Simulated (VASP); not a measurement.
All values below come from PW91 GGA, VASP's PBE PAW potentials (set 64) (plane waves; VASP).

The input files of a VASP run:

File POSCAR:
```
YN
3.4674850
  0.0000000000   0.7071068553   0.7071068553
  0.7071068553   0.0000000000   0.7071068553
  0.7071068553   0.7071068553   0.0000000000
Y N
1 1
direct
  0.0000000000   0.0000000000   0.0000000000
  0.5000000000   0.5000000000   0.5000000000
```

**INCAR**
```
# general
SYSTEM  = YN
PREC    = Accurate
ENCUT   = 520   # plane-wave cut-off (eV)
LREAL   = .FALSE.
LASPH   = .TRUE.   # aspherical one-centre terms

# electronic loop
EDIFF   = 1E-7
NELM    = 100   # most electronic steps
ALGO    = Normal
LMAXMIX = 4

# smearing
ISMEAR  = 0
SIGMA   = 0.05   # width (eV)

# functional
GGA     = 91

# ions
ISIF    = 2   # forces and stress, cell fixed

# output
LWAVE   = .FALSE.
LCHARG  = .FALSE.
```

### KPOINTS
```
Automatic mesh
0
Gamma
9 9 9
0 0 0
```

POTCAR, in this order: Y_sv N (PBE.64 set). Program: vasp_std.

The resulting files:

### OSZICAR
```
       N       E                     dE             d eps       ncg     rms          rms(c)
DAV:   1     0.560069669984E+02    0.56007E+02   -0.89520E+03   840   0.135E+03
DAV:   2    -0.189646945785E+02   -0.74972E+02   -0.68877E+02  1104   0.252E+02
DAV:   3    -0.220740114084E+02   -0.31093E+01   -0.30866E+01  1132   0.475E+01
DAV:   4    -0.221607619973E+02   -0.86751E-01   -0.86721E-01  1080   0.726E+00
DAV:   5    -0.221623608868E+02   -0.15989E-02   -0.15988E-02  1088   0.799E-01    0.305E+01
DAV:   6    -0.185292782632E+02    0.36331E+01   -0.18895E+01   996   0.313E+01    0.319E+01
DAV:   7    -0.183513505880E+02    0.17793E+00   -0.14275E+00  1056   0.905E+00    0.238E+01
DAV:   8    -0.183383498184E+02    0.13001E-01   -0.29595E-01  1036   0.509E+00    0.854E+00
DAV:   9    -0.183259190359E+02    0.12431E-01   -0.48072E-02  1044   0.186E+00    0.696E-01
DAV:  10    -0.183260510918E+02   -0.13206E-03   -0.66148E-04  1024   0.263E-01    0.604E-01
DAV:  11    -0.183262433482E+02   -0.19226E-03   -0.78434E-04   972   0.307E-01    0.853E-02
DAV:  12    -0.183262361389E+02    0.72093E-05   -0.84215E-05   992   0.828E-02    0.117E-01
DAV:  13    -0.183262354338E+02    0.70515E-06   -0.43993E-06  1096   0.200E-02    0.309E-02
DAV:  14    -0.183262352267E+02    0.20709E-06   -0.57355E-07  1064   0.714E-03    0.127E-02
DAV:  15    -0.183262350318E+02    0.19485E-06   -0.29202E-07   932   0.533E-03    0.125E-03
DAV:  16    -0.183262350128E+02    0.19053E-07   -0.60557E-09   472   0.828E-04
   1 F= -.18326235E+02 E0= -.18326235E+02  d E =-.238373E-06
```

OUTCAR:
```
------------------------ aborting loop because EDIFF is reached ----------------------------------------
  FORCE on cell =-STRESS in cart. coord.  units (eV):
  Direction    XX          YY          ZZ          XY          YZ          ZX
  --------------------------------------------------------------------------------------
  Total       -0.0066542     -0.0066542     -0.0066542      0.0000000     -0.0000000      0.0000000
  in kB       -0.3616408     -0.3616408     -0.3616408      0.0000000     -0.0000000      0.0000000
  external PRESSURE =      -0.3616408 kB  Pullay stress =       0.0000000 kB
  volume of cell :       29.48
      direct lattice vectors                 reciprocal lattice vectors
     0.000000000  2.451882414  2.451882414    -0.203924951  0.203924951  0.203924951
     2.451882414  0.000000000  2.451882414     0.203924951 -0.203924951  0.203924951
     2.451882414  2.451882414  0.000000000     0.203924951  0.203924951 -0.203924951
 POSITION                                       TOTAL-FORCE (eV/Angst)
 -----------------------------------------------------------------------------------
      0.00000      0.00000      0.00000        -0.000000      0.000000     -0.000000
      2.45188      2.45188      2.45188         0.000000     -0.000000      0.000000
 -----------------------------------------------------------------------------------
    total drift:                                0.000000      0.000000      0.000000
  FREE ENERGIE OF THE ION-ELECTRON SYSTEM (eV)
  ---------------------------------------------------
  free  energy   TOTEN  =       -18.3262350128 eV

  energy  without entropy=      -18.3262347744  energy(sigma->0) =      -18.32623489
```
(Selected blocks of OUTCAR.)

The compound is YN in the rock salt structure. It was relaxed first.
